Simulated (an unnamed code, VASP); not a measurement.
# Mo2N in two plane-wave programs, part 2 of 2

Wanted: the spread between two codes on one cell, functional and k mesh. The cell is taken from a series of runs on this material, whose earlier steps may have relaxed, scaled, displaced or heated it; both programs get it as it stands.

VASP 6.6.1 and the unnamed code.

So far: The structure; the unnamed code: zone-centre phonons, PBE.

## (3) VASP: zone-centre phonons, PBE

Level of this step: PBE, no spin polarisation; plane waves and PAW (N, Mo_sv) (VASP).

The same cell, functional, mesh and smearing now go to VASP, with its own data sets.

Lines of VASP's logs that name or quote its potential files are left out.

INCAR reads:

```
SYSTEM = Mo2N
PREC = Accurate
ENCUT = 600
EDIFF = 1E-08
NELM = 120
ISMEAR = 1
SIGMA = 0.2
LREAL = .FALSE.
ALGO = Normal
GGA = PE
NBANDS = 22
LASPH = .TRUE.
LORBIT = 11
LWAVE = .FALSE.
LCHARG = .FALSE.
ISIF = 2
IBRION = 8
GGA_COMPAT = .FALSE.
NELMDL = -8
KPAR = 2
```

POSCAR reads:

```
Mo2N
1.0
    2.8011454422      0.0000000000      0.0000000000
   -1.4005727211      2.4501217438      0.0000000000
    0.0000000000      0.0000000000     28.6000000000
N Mo
1 2
Direct
    0.0000000000      0.0000000000      0.3496503497
    0.3317233329      0.6634466658      0.3976977424
    0.6682766671      0.3365533342      0.3016029570
```

KPOINTS reads:

```
Automatic mesh
0
Gamma
18 18 1
0 0 0
```

Potentials, in the order of the species: N and Mo_sv (PBE family, release 64).

Run with:

```
$ mpirun -np 2 vasp_std
```

Numbers of over 12 decimals in the logs are rounded to 6 here.

Output:

```text
[banner, memory and clock lines left out]
running    2 mpi-ranks, on    1 nodes
 distrk:  each k-point on    1 cores,    2 groups
 distr:  one band on    1 cores,    1 groups

 POSCAR found type information on POSCAR N Mo
 POSCAR found :  2 types and       3 ions
 LDA part: xc-table for (Slater+PW92), standard interpolation
 POSCAR, INCAR and KPOINTS ok, starting setup
 FFT: planning ... GRIDC
 FFT: planning ... GRID_SOFT
 FFT: planning ... GRID
 WAVECAR not read
 entering main loop
       N       E                     dE             d eps       ncg     rms          rms(c)
DAV:   1     0.315961676038E+03    0.31596E+03   -0.19775E+04  5332   0.135E+03
DAV:   2    -0.111561895434E+02   -0.32712E+03   -0.31584E+03  5070   0.357E+02
DAV:   3    -0.310552145384E+02   -0.19899E+02   -0.18881E+02  5088   0.783E+01
DAV:   4    -0.318052151356E+02   -0.75000E+00   -0.72694E+00  5014   0.136E+01
DAV:   5    -0.318299724547E+02   -0.24757E-01   -0.24616E-01  5070   0.203E+00
DAV:   6    -0.318310117921E+02   -0.10393E-02   -0.10387E-02  5336   0.319E-01
DAV:   7    -0.318310258654E+02   -0.14073E-04   -0.14071E-04  5086   0.349E-02
DAV:   8    -0.318310261986E+02   -0.33323E-06   -0.33328E-06  5240   0.489E-03    0.292E+01
DAV:   9    -0.285506832536E+02    0.32803E+01   -0.22459E+01  4734   0.322E+01    0.835E+00
DAV:  10    -0.281933359856E+02    0.35735E+00   -0.37850E+00  4638   0.121E+01    0.664E+00
DAV:  11    -0.280394833131E+02    0.15385E+00   -0.79223E-01  4616   0.654E+00    0.541E-01
DAV:  12    -0.280370074891E+02    0.24758E-02   -0.36867E-02  4554   0.159E+00    0.247E-01
DAV:  13    -0.280363134677E+02    0.69402E-03   -0.22625E-03  5264   0.367E-01    0.825E-02
DAV:  14    -0.280360848311E+02    0.22864E-03   -0.36202E-04  4968   0.128E-01    0.410E-02
[...]
DAV:  22    -0.280362464892E+02   -0.94117E-05   -0.44411E-07  3672   0.168E-03    0.329E-04
DAV:  23    -0.280362519223E+02   -0.54331E-05   -0.18886E-07  3574   0.113E-03    0.214E-04
DAV:  24    -0.280362543110E+02   -0.23887E-05   -0.80428E-08  3510   0.612E-04    0.870E-05
DAV:  25    -0.280362552724E+02   -0.96143E-06   -0.33346E-08  3080   0.361E-04    0.415E-05
DAV:  26    -0.280362553697E+02   -0.97290E-07   -0.19672E-09  2828   0.147E-04    0.229E-05
DAV:  27    -0.280362554121E+02   -0.42357E-07   -0.42462E-10  2554   0.809E-05    0.111E-05
DAV:  28    -0.280362554242E+02   -0.12197E-07   -0.12681E-10  2620   0.516E-05    0.434E-06
DAV:  29    -0.280362554260E+02   -0.17703E-08    0.21597E-10  2194   0.221E-05
   1 F= -.28036255E+02 E0= -.28035271E+02  d E =-.295406E-02
 Linear response reoptimize wavefunctions to high precision
DAV:   1    -0.280362554269E+02   -0.86357E-09    0.24937E-10  2446   0.139E-05
DAV:   2    -0.280362554269E+02   -0.10914E-10    0.26094E-10  2176   0.525E-06
 Linear response DOF=           6
 Linear response progress:
  Degree of freedom:   1/  6
       N       E                     dE             d eps       ncg     rms          rms(c)
RMM:   1    -0.238574364088E+00   -0.23857E+00    0.40960E-02  8494   0.233E+00
RMM:   2    -0.225063448269E+00    0.13511E-01   -0.19823E-02  6345   0.593E-01    0.267E-01
RMM:   3    -0.226285078996E+00   -0.12216E-02   -0.32978E-03  6867   0.206E-01    0.142E-01
RMM:   4    -0.227878027063E+00   -0.15929E-02   -0.71338E-04  6616   0.130E-01    0.271E-02
RMM:   5    -0.227927446491E+00   -0.49419E-04   -0.61520E-05  7581   0.342E-02    0.654E-03
RMM:   6    -0.227880890638E+00    0.46556E-04   -0.53448E-06  7313   0.840E-03    0.210E-03
RMM:   7    -0.227877016530E+00    0.38741E-05   -0.49493E-07  7068   0.272E-03    0.719E-04
RMM:   8    -0.227880879676E+00   -0.38631E-05    0.47758E-08  7821   0.111E-03    0.277E-04
RMM:   9    -0.227884168230E+00   -0.32886E-05   -0.35489E-09  7348   0.412E-04    0.685E-05
RMM:  10    -0.227883563866E+00    0.60436E-06   -0.31315E-08  7848   0.126E-04    0.184E-05
RMM:  11    -0.227883522513E+00    0.41353E-07   -0.35042E-08  7781   0.432E-05    0.700E-06
RMM:  12    -0.227883479610E+00    0.42904E-07   -0.20431E-08  7521   0.165E-05    0.376E-06
RMM:  13    -0.227883487055E+00   -0.74453E-08   -0.10243E-08  6667   0.102E-05    0.191E-06
 first order change of Fermi-energy  -0.31320E-01
 force on displaced ion       1 direction 1 :  -2.487   0.000   0.000
 Linear response progress:
  Degree of freedom:   2/  6
[...]
RMM:  11    -0.227937356194E+00   -0.30949E-06   -0.23409E-08  7683   0.108E-04    0.228E-05
RMM:  12    -0.227937408109E+00   -0.51915E-07   -0.41221E-10  7286   0.405E-05    0.857E-06
RMM:  13    -0.227937383510E+00    0.24598E-07   -0.54155E-09  7165   0.229E-05    0.338E-06
RMM:  14    -0.227937373920E+00    0.95906E-08   -0.10789E-08  7073   0.114E-05    0.238E-06
 first order change of Fermi-energy   0.39167E-01
 force on displaced ion       1 direction 2 :   0.000  -3.130   0.110
 Linear response progress:
  Degree of freedom:   3/  6
       N       E                     dE             d eps       ncg     rms          rms(c)
RMM:   1    -0.287112275718E+00   -0.28711E+00    0.10274E-01  8726   0.250E+00
RMM:   2    -0.271178377627E+00    0.15934E-01   -0.18296E-02  6010   0.638E-01    0.709E-01
RMM:   3    -0.272084739376E+00   -0.90636E-03   -0.37170E-03  6393   0.252E-01    0.413E-01
[...]
RMM:   4    -0.530185354435E+00    0.16739E-02   -0.17749E-03 15406   0.232E-01    0.420E-02
RMM:   5    -0.530053768485E+00    0.13159E-03   -0.40122E-04 15722   0.874E-02    0.537E-02
RMM:   6    -0.529975264069E+00    0.78504E-04   -0.14384E-04 14211   0.496E-02    0.758E-03
RMM:   7    -0.530098603739E+00   -0.12334E-03   -0.36059E-05 14809   0.230E-02    0.319E-03
RMM:   8    -0.530169294415E+00   -0.70691E-04   -0.40612E-05 14541   0.106E-02    0.120E-03
RMM:   9    -0.530193918750E+00   -0.24624E-04   -0.57181E-05 16173   0.556E-03    0.288E-04
RMM:  10    -0.530192289702E+00    0.16290E-05   -0.44344E-05 15381   0.293E-03    0.201E-04
RMM:  11    -0.530194559341E+00   -0.22696E-05   -0.30822E-05 15399   0.193E-03    0.104E-04
RMM:  12    -0.530194163990E+00    0.39535E-06   -0.20384E-05 16268   0.125E-03    0.281E-05
RMM:  13    -0.530194211183E+00   -0.47192E-07   -0.13222E-05 15774   0.768E-04    0.493E-05
RMM:  14    -0.530194425272E+00   -0.21409E-06   -0.87237E-06 16127   0.513E-04    0.623E-05
[...]
RMM:  20    -0.530196533787E+00    0.50268E-06   -0.63022E-07 12952   0.844E-05    0.781E-06
RMM:  21    -0.530196424509E+00    0.10928E-06   -0.51670E-07 15070   0.495E-05    0.261E-06
RMM:  22    -0.530196551841E+00   -0.12733E-06   -0.40990E-07 13049   0.347E-05    0.645E-06
RMM:  23    -0.530196486798E+00    0.65043E-07   -0.25159E-07 13154   0.215E-05    0.268E-06
RMM:  24    -0.530196477431E+00    0.93671E-08   -0.20237E-07 13812   0.147E-05    0.205E-06
RMM:  25    -0.530196461364E+00    0.16067E-07   -0.13500E-07 13138   0.110E-05    0.515E-07
RMM:  26    -0.530196435141E+00    0.26224E-07   -0.10893E-07 14162   0.937E-06    0.126E-06
RMM:  27    -0.530196432387E+00    0.27532E-08   -0.74335E-08  9322   0.617E-06    0.148E-06
 first order change of Fermi-energy   0.15346E-01
 force on displaced ion       2 direction 1 :  -3.438   0.025  -0.064
 Linear response progress:
  Degree of freedom:   5/  6
       N       E                     dE             d eps       ncg     rms          rms(c)
RMM:   1    -0.736590251334E+00   -0.73659E+00    0.37186E+00  4199   0.206E+01
RMM:   2    -0.535812911087E+00    0.20078E+00   -0.30219E-01  5818   0.383E+00    0.204E-01
RMM:   3    -0.533981931628E+00    0.18310E-02   -0.12285E-02  7854   0.631E-01    0.113E-01
RMM:   4    -0.532416063775E+00    0.15659E-02   -0.21377E-03  8515   0.235E-01    0.429E-02
RMM:   5    -0.532242868758E+00    0.17320E-03   -0.33046E-04  8847   0.795E-02    0.312E-02
RMM:   6    -0.532246632805E+00   -0.37640E-05   -0.10009E-04  7915   0.381E-02    0.989E-03
RMM:   7    -0.532356502641E+00   -0.10987E-03   -0.40227E-05  7872   0.192E-02    0.320E-03
RMM:   8    -0.532419398286E+00   -0.62896E-04   -0.58925E-06  7937   0.938E-03    0.150E-03
RMM:   9    -0.532441891676E+00   -0.22493E-04   -0.66902E-06  8737   0.466E-03    0.376E-04
RMM:  10    -0.532441133864E+00    0.75781E-06   -0.44035E-06  8523   0.233E-03    0.181E-04
RMM:  11    -0.532443610900E+00   -0.24770E-05   -0.59636E-06  8492   0.142E-03    0.105E-04
RMM:  12    -0.532444018366E+00   -0.40747E-06   -0.25183E-06  8369   0.922E-04    0.394E-05
RMM:  13    -0.532444030398E+00   -0.12032E-07   -0.11104E-06  9312   0.574E-04    0.312E-05
RMM:  14    -0.532444540526E+00   -0.51013E-06   -0.10071E-06  8439   0.380E-04    0.230E-05
RMM:  15    -0.532444980225E+00   -0.43970E-06   -0.58585E-07  8339   0.264E-04    0.120E-05
RMM:  16    -0.532445145585E+00   -0.16536E-06   -0.25372E-07  9291   0.174E-04    0.986E-06
RMM:  17    -0.532445415352E+00   -0.26977E-06   -0.25054E-07  8061   0.128E-04    0.295E-06
RMM:  18    -0.532445321596E+00    0.93756E-07   -0.17925E-07  7621   0.821E-05    0.712E-06
RMM:  19    -0.532445373310E+00   -0.51714E-07   -0.11802E-07  8523   0.571E-05    0.613E-06
RMM:  20    -0.532445400740E+00   -0.27430E-07   -0.90489E-08  8863   0.402E-05    0.628E-06
RMM:  21    -0.532445415571E+00   -0.14831E-07   -0.59414E-08  8193   0.284E-05    0.614E-06
 first order change of Fermi-energy   0.28669E-02
 force on displaced ion       2 direction 2 :   0.000  -3.341   0.235
 Linear response progress:
  Degree of freedom:   6/  6
       N       E                     dE             d eps       ncg     rms          rms(c)
RMM:   1    -0.102967337423E+01   -0.10297E+01    0.35681E+00  4258   0.205E+01
RMM:   2    -0.822867032265E+00    0.20681E+00   -0.32902E-01  5900   0.379E+00    0.562E-01
RMM:   3    -0.824190410905E+00   -0.13234E-02   -0.84507E-03  7575   0.530E-01    0.365E-01
RMM:   4    -0.835913718218E+00   -0.11723E-01   -0.13022E-02  7403   0.481E-01    0.655E-01
RMM:   5    -0.823273806962E+00    0.12640E-01   -0.47663E-03  6502   0.336E-01    0.293E-02
RMM:   6    -0.823269095334E+00    0.47116E-05   -0.43252E-04  7987   0.817E-02    0.942E-03
RMM:   7    -0.823281471525E+00   -0.12376E-04   -0.60894E-05  7938   0.270E-02    0.536E-03
RMM:   8    -0.823296638291E+00   -0.15167E-04   -0.66079E-06  8426   0.114E-02    0.261E-03
RMM:   9    -0.823301771791E+00   -0.51335E-05   -0.88375E-06  8440   0.581E-03    0.106E-03
RMM:  10    -0.823299335188E+00    0.24366E-05   -0.58769E-06  8033   0.281E-03    0.277E-04
RMM:  11    -0.823296985637E+00    0.23496E-05   -0.39340E-06  8054   0.153E-03    0.143E-04
RMM:  12    -0.823297059155E+00   -0.73518E-07   -0.41215E-06  8098   0.974E-04    0.758E-05
RMM:  13    -0.823297106015E+00   -0.46860E-07   -0.27618E-06  8298   0.645E-04    0.457E-05
RMM:  14    -0.823297237414E+00   -0.13140E-06   -0.17915E-06  8254   0.428E-04    0.281E-05
RMM:  15    -0.823297395630E+00   -0.15822E-06   -0.13770E-06  8318   0.292E-04    0.141E-05
RMM:  16    -0.823297444316E+00   -0.48685E-07   -0.10014E-06  8185   0.195E-04    0.100E-05
RMM:  17    -0.823297495327E+00   -0.51011E-07   -0.59058E-07  8646   0.129E-04    0.797E-06
RMM:  18    -0.823297553699E+00   -0.58372E-07   -0.51157E-07  8063   0.909E-05    0.703E-06
RMM:  19    -0.823297697656E+00   -0.14396E-06   -0.29039E-07  7958   0.920E-05    0.384E-06
RMM:  20    -0.823297673879E+00    0.23777E-07   -0.23701E-07  8155   0.487E-05    0.173E-06
RMM:  21    -0.823297687074E+00   -0.13195E-07   -0.13396E-07  7486   0.358E-05    0.141E-06
RMM:  22    -0.823297715776E+00   -0.28702E-07   -0.12068E-07  7811   0.281E-05    0.621E-07
RMM:  23    -0.823297722173E+00   -0.63962E-08   -0.88419E-08  7201   0.187E-05    0.524E-07
 first order change of Fermi-energy  -0.39842E+00
 force on displaced ion       2 direction 3 :  -0.000   0.002 -10.002
 Linear response finished
```

Hardware: 2 MPI ranks of Intel Xeon Platinum 8375C at 2.90GHz (Ice Lake), shared host.

OUTCAR, selected parts (step 3):

```text
ion  position               nearest neighbor table
   1  0.000  0.000  0.350-   2 2.13   3 2.13   3 2.13   2 2.13   3 2.13   2 2.13
   2  0.332  0.663  0.398-   1 2.13   1 2.13   1 2.13   3 3.19   3 3.19   3 3.21
   3  0.668  0.337  0.302-   1 2.13   1 2.13   1 2.13   2 3.19   2 3.19   2 3.21

  LATTYP: Found a base centered orthorhombic cell.
 ALAT       =     2.8011454422
 B/A-ratio  =     1.7493713157
 C/A-ratio  =    10.2101088966

 Subroutine GETGRP returns: Found  4 space group operations
 (whereof  2 operations were pure point group operations)

The static configuration has the point symmetry C_1h.
 The point group associated with its full space group is C_2h.

 Found     91 irreducible k-points:

   k-points           NKPTS =     91   k-points in BZ     NKDIM =     91   number of bands    NBANDS=     22

   dimension x,y,z NGX =    24 NGY =   24 NGZ =  240
   dimension x,y,z NGXF=    48 NGYF=   48 NGZF=  480

   ENCUT  =  600.0 eV  44.10 Ry    6.64 a.u.   5.59  5.64 57.12*2*pi/ulx,y,z

   NELECT =      33.0000    total number of electrons

 k-points in reciprocal lattice and weights: Automatic mesh
   0.00000000  0.00000000  0.00000000       0.003
   0.05555556  0.00000000  0.00000000       0.012
   0.11111111  0.00000000  0.00000000       0.012
   0.16666667  0.00000000  0.00000000       0.012
   0.22222222  0.00000000  0.00000000       0.012
   0.27777778  0.00000000  0.00000000       0.012
   0.33333333  0.00000000  0.00000000       0.012
   0.38888889  0.00000000  0.00000000       0.012
   0.44444444  0.00000000  0.00000000       0.012
[...]
0.11111111  0.44444444  0.00000000       0.006
   0.00000000  0.50000000  0.00000000       0.003

 average (electrostatic) potential at core
       1 -72.3498       2 -83.9195       3 -83.9195

  Total       -0.0161140     -0.2165547      0.0573824      0.0000000     -0.0004905      0.0000000
  in kB       -0.1315303     -1.7676199      0.4683817      0.0000000     -0.0040035      0.0000000
  external PRESSURE =      -0.4769228 kB  Pullay stress =       0.0000000 kB

  energy-cutoff  :      600.00
  volume of cell :      196.29
      direct lattice vectors                 reciprocal lattice vectors
     2.801145442  0.000000000  0.000000000     0.356996815  0.204071492  0.000000000
    -1.400572721  2.450121744  0.000000000     0.000000000  0.408142984  0.000000000
     0.000000000  0.000000000 28.600000000     0.000000000  0.000000000  0.034965035

 POSITION                                       TOTAL-FORCE (eV/Angst)
 -----------------------------------------------------------------------------------
      0.00000      0.00000     10.00000         0.000000     -0.000000      0.000000
     -0.00000      1.62553     11.37416         0.000000     -0.000056      0.043764
      1.40057      0.82460      8.62584        -0.000000      0.000056     -0.043764
 -----------------------------------------------------------------------------------
    total drift:                                0.000000     -0.000003     -0.000042

 Eigenvectors and eigenvalues of the dynamical matrix
 ----------------------------------------------------

   1 f  =   18.060165 THz   113.475361 2PiTHz  602.422246 cm-1    74.690806 meV
             X         Y         Z           dx          dy          dz
      0.000000  0.000000 10.000000    -0.000000   -0.006259    0.965441
     -0.000000  1.625525 11.374155    -0.000000    0.000916   -0.184232
      1.400573  0.824597  8.625845     0.000000    0.000916   -0.184232

   2 f  =    7.651055 THz    48.072996 2PiTHz  255.211722 cm-1    31.642207 meV
             X         Y         Z           dx          dy          dz
      0.000000  0.000000 10.000000     0.000000   -0.966050   -0.000754
     -0.000000  1.625525 11.374155    -0.000000    0.182038    0.015340
      1.400573  0.824597  8.625845     0.000000    0.182038    0.015340

   3 f  =    6.825907 THz    42.888439 2PiTHz  227.687749 cm-1    28.229670 meV
             X         Y         Z           dx          dy          dz
      0.000000  0.000000 10.000000    -0.965207   -0.000000   -0.000000
     -0.000000  1.625525 11.374155     0.184899   -0.000000   -0.000000
      1.400573  0.824597  8.625845     0.184899    0.000000    0.000000

   4 f  =    5.371745 THz    33.751670 2PiTHz  179.182132 cm-1    22.215743 meV
             X         Y         Z           dx          dy          dz
      0.000000  0.000000 10.000000    -0.000000    0.000000    0.000000
     -0.000000  1.625525 11.374155     0.000000   -0.037063    0.706135
      1.400573  0.824597  8.625845    -0.000000    0.037063   -0.706135

   5 f  =    3.785266 THz    23.783528 2PiTHz  126.262886 cm-1    15.654596 meV
             X         Y         Z           dx          dy          dz
      0.000000  0.000000 10.000000    -0.000000   -0.000000    0.000000
     -0.000000  1.625525 11.374155     0.707107   -0.000000    0.000000
      1.400573  0.824597  8.625845    -0.707107    0.000000    0.000000

   6 f  =    3.619545 THz    22.742274 2PiTHz  120.735035 cm-1    14.969230 meV
             X         Y         Z           dx          dy          dz
      0.000000  0.000000 10.000000     0.000000   -0.000000    0.000000
     -0.000000  1.625525 11.374155     0.000000    0.706135    0.037063
      1.400573  0.824597  8.625845    -0.000000   -0.706135   -0.037063

   7 f/i=    0.005006 THz     0.031456 2PiTHz    0.166996 cm-1     0.020705 meV
             X         Y         Z           dx          dy          dz
      0.000000  0.000000 10.000000     0.261486    0.000000    0.000000
     -0.000000  1.625525 11.374155     0.682505    0.000000    0.000000
      1.400573  0.824597  8.625845     0.682505    0.000000    0.000000

   8 f/i=    0.006104 THz     0.038354 2PiTHz    0.203616 cm-1     0.025245 meV
             X         Y         Z           dx          dy          dz
      0.000000  0.000000 10.000000     0.000000   -0.257330   -0.042739
     -0.000000  1.625525 11.374155     0.000000   -0.673546   -0.110962
      1.400573  0.824597  8.625845     0.000000   -0.673546   -0.110962

   9 f/i=    0.160965 THz     1.011374 2PiTHz    5.369221 cm-1     0.665698 meV
             X         Y         Z           dx          dy          dz
      0.000000  0.000000 10.000000    -0.000000    0.022108   -0.257092
     -0.000000  1.625525 11.374155    -0.000000    0.114877   -0.673432
      1.400573  0.824597  8.625845    -0.000000    0.114877   -0.673432

 ELASTIC MODULI CONTR FROM IONIC RELAXATION (kBar)
 Direction    XX          YY          ZZ          XY          YZ          ZX
 --------------------------------------------------------------------------------
 XX        -469.7151   -407.8802   -387.2987     -0.0000     55.7085      0.0000
 YY        -407.8802   -580.5060   -415.1794     -0.0000    -60.8082      0.0000
 ZZ        -387.2987   -415.1794   -346.8256     -0.0000      7.8868      0.0000
 XY          -0.0000     -0.0000     -0.0000    -24.9385     -0.0000     55.6135
 YZ          55.7085    -60.8082      7.8868     -0.0000    -59.2798      0.0000
 ZX           0.0000      0.0000      0.0000     55.6135      0.0000   -124.0193
 --------------------------------------------------------------------------------
```

This run has no spin polarisation, so a moment on Mo, if there is one, isn't seen. Its electron count is odd, so without a moment it is a metal by construction.

## (4) Differences

Known differences besides the potentials themselves: the unnamed code cuts the interaction across the vacuum, VASP repeats the sheet without a dipole correction; the cutoff is 420 eV in the unnamed code and 600 eV in VASP. Total energies have different zeros and are not compared.

Compared:

| quantity | unnamed code | VASP | difference |
| --- | --- | --- | --- |
| optical mode 1 (cm⁻¹) | 119.9 | 120.7 | -0.72 % |
| optical mode 2 (cm⁻¹) | 125.8 | 126.3 | -0.37 % |
| optical mode 3 (cm⁻¹) | 176.4 | 179.2 | -1.56 % |
| optical mode 4 (cm⁻¹) | 224.7 | 227.7 | -1.33 % |
| optical mode 5 (cm⁻¹) | 241.6 | 255.2 | -5.34 % |
| optical mode 6 (cm⁻¹) | 600.9 | 602.4 | -0.25 % |

Modes are paired by rising frequency, not by their patterns, so a pair may set unlike modes beside each other; they are those without the splitting of longitudinal modes. Where the cell holds vacuum, a pressure given here is an average over it and none of the material.

## (5) Results

| Quantity | Value |
| --- | --- |
| r.m.s. difference of the optical zone-centre modes, each program's sorted by frequency (zone-centre phonons, PBE) | 5.9 cm⁻¹ |
| difference in optical mode 5 (zone-centre phonons, PBE) | -5.3 % |

The r.m.s. difference of the optical zone-centre modes, each program's sorted by frequency is 5.9 cm⁻¹ (zone-centre phonons, PBE). Among the rows given in per cent, the largest difference of the zone-centre phonons, PBE pair is in optical mode 5, -5.3 %. How closely two codes agree says nothing of how well the functional describes the real material.

[Lines on the potential files, build, host, timing and source positions are cut from VASP's logs without a mark.]

[Logs are printed without paths, hosts, clocks, repeated set-up lines and the standing remarks that a program may print on its own settings, such as how far it seeks lower states.]

[Hosts, paths, dates, database ids (printed as entryN), source tags and the programs' standing remarks are cut or masked in the printed files.]

[VASP runs that did not converge can be left out without a line of their own.]
